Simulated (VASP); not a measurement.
The cell holds one CaS (rock salt) (100) slab, with vacuum along c, ions free to move until forces fall under 0.03 eV/Å, no reconstruction beyond this cell, dipole correction on. Ionisation potential and electron affinity count from the cell's own band edges, surface states included.

Given:

```
CELL_PARAMETERS angstrom
      4.04210     0.00000     0.00000
      0.00000     4.04210     0.00000
      0.00000     0.00000    32.21873
ATOMIC_POSITIONS crystal
  Ca 0.00000 0.50000 0.28031
  Ca 0.50000 0.00000 0.36615
  Ca 0.00000 0.50000 0.45566
  Ca 0.50000 0.00000 0.54434
  Ca 0.00000 0.50000 0.63385
  Ca 0.50000 0.00000 0.71969
  S  0.00000 0.50000 0.36699
  S  0.50000 0.00000 0.27695
  S  0.00000 0.50000 0.54447
  S  0.50000 0.00000 0.45553
  S  0.00000 0.50000 0.72305
  S  0.50000 0.00000 0.63301
```

The numbers are results of PBE GGA, VASP's PBE PAW potentials (set 64) (plane waves; VASP), not measurements. Settings: 400 eV cut-off, 5×5×1 Γ-centred mesh, Gaussian smearing of 0.050 eV, potentials Ca_sv S.

```json
{
 "surface_energy": "0.43 J/m²",
 "ionisation_potential": "4.87 eV",
 "electron_affinity": "2.43 eV",
 "band gap (on the k-mesh)": "2.44 eV"
}
```

The cell is a thin slab with vacuum, built from CaS (rock salt): (100) face.
